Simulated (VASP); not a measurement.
Here is the system:

```yaml
crystal:
  lattice:
    - [0.00000, 1.81435, 1.81435]
    - [1.81435, 0.00000, 1.81435]
    - [1.81435, 1.81435, 0.00000]
  atoms:
    - { symbol: Cu, position: [0.00000, 0.00000, 0.00000] }
```

Computed with PBE GGA, VASP's PBE PAW potentials (set 64) (plane waves; VASP 6.6.1). Numerical set-up: 480 eV cut-off, 22×22×22 Γ-centred mesh, first-order Methfessel-Paxton smearing of 0.10 eV, potentials Cu.

Each row applies one change to this cell, which was relaxed at other settings and keeps the small stress of the first row; at a fixed cut-off the stress holds a Pulay part, so it need not integrate to ΔE exactly. Stress is in GPa, positive when the cell is compressed.

```csv
change,ΔE (meV/atom),σxx,σyy,σzz,"largest shear component, with its sign (GPa)",largest force (eV/Å)
none,0.0,0.32,0.32,0.32,0.00,0.000
isotropic strain of +0.5 %,0.3,-1.72,-1.72,-1.72,0.00,0.000
isotropic strain of -0.5 %,2.0,2.53,2.53,2.53,0.00,0.000
isotropic strain of +1.0 %,2.9,-3.59,-3.59,-3.59,0.00,0.000
isotropic strain of -1.0 %,6.6,4.92,4.92,4.92,0.00,0.000
isotropic strain of +1.5 %,7.6,-5.31,-5.31,-5.31,0.00,0.000
isotropic strain of -1.5 %,13.8,7.52,7.52,7.52,0.00,0.000
isotropic strain of +2.0 %,14.2,-6.89,-6.89,-6.89,0.00,0.000
isotropic strain of -2.0 %,23.9,10.31,10.31,10.31,0.00,0.000
isotropic strain of +2.5 %,22.7,-8.34,-8.34,-8.34,0.00,0.000
isotropic strain of -2.5 %,37.0,13.32,13.32,13.32,0.00,0.000
isotropic strain of +3.0 %,32.9,-9.67,-9.67,-9.67,0.00,0.000
isotropic strain of -3.0 %,53.3,16.59,16.59,16.59,0.00,0.000
```

Failed runs are left out, and for metals the shear rows, which the mesh's noise covers.

The compound is Cu in the fcc structure.
